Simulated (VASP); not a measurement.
Energy against volume of Sn (diamond). Method: PBE GGA, VASP's PBE PAW potentials (set 64) (plane waves; VASP 6.6.1). Settings: 520 eV cut-off, 10×10×10 Γ-centred mesh, first-order Methfessel-Paxton smearing of 0.10 eV, potentials Sn_d.

```csv
V (Å³/atom),E (eV/atom)
34.613,-3.82828
35.718,-3.84102
36.823,-3.84511
37.927,-3.84189
```

### Question
Fit these four points and predict the energy of the run at 39.032 Å³/atom.

### Answer
A cubic in V^(−2/3), the third-order Birch-Murnaghan form, passes through the four points with V0 = 36.86 Å³/atom and B0 = 35 GPa, and gives -3.8325 eV/atom there. The run gave -3.8324 eV/atom, very slightly above the fit; all five points give B0 = 35 GPa.

The crystal is elemental Sn in the diamond structure, grey tin, stable below 13 °C. It was relaxed first, which changed the volume by +8 %.
